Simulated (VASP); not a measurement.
```xyz
14
Lattice="2.8943 0.0000 0.0000 0.0000 4.0932 0.0000 0.0000 0.0000 29.3485" Properties=species:S:1:pos:R:3 pbc="T T T"
Al     1.4472     0.0000     8.5345
Al     1.4472     2.0466    10.5811
Al     1.4472     0.0000    12.6277
Al     1.4472     2.0466    14.6743
Al     1.4472     0.0000    16.7209
Al     1.4472     2.0466    18.7675
Al     1.4472     0.0000    20.8140
Ni     0.0000     2.0466     8.5345
Ni     0.0000     0.0000    10.5811
Ni     0.0000     2.0466    12.6277
Ni     0.0000     0.0000    14.6743
Ni     0.0000     2.0466    16.7209
Ni     0.0000     0.0000    18.7675
Ni     0.0000     2.0466    20.8140
```

All values below come from PBE GGA, VASP's PBE PAW potentials (set 64) (plane waves; VASP). Numerical set-up: PREC = Normal, EDIFF = 1E-5, 400 eV cut-off, 10×7×1 Γ-centred mesh, first-order Methfessel-Paxton smearing of 0.10 eV, potentials Al Ni.

Problem. The ions are relaxed. Which structure does the run end with?

Solution. 
```xyz
14
Lattice="2.8943 0.0000 0.0000 0.0000 4.0932 0.0000 0.0000 0.0000 29.3485" Properties=species:S:1:pos:R:3 pbc="T T T"
Al     1.4472     0.0000     8.4625
Al     1.4472     2.0466    10.5597
Al     1.4472     0.0000    12.6328
Al     1.4472     2.0466    14.6743
Al     1.4472     0.0000    16.7157
Al     1.4472     2.0466    18.7888
Al     1.4472     0.0000    20.8861
Ni     0.0000     2.0466     8.6254
Ni     0.0000     0.0000    10.6115
Ni     0.0000     2.0466    12.6063
Ni     0.0000     0.0000    14.6743
Ni     2.8943     2.0466    16.7423
Ni     0.0000     0.0000    18.7370
Ni     2.8943     2.0466    20.7232
```

Problem. How much energy does the relaxation gain?

Solution. The energy (σ→0) changes by -8.0 meV/atom, in 7 ionic steps.

The cell is a thin slab with vacuum, built from NiAl (CsCl type): (110) face. The run is not spin-polarised, so no magnetic state was tried.
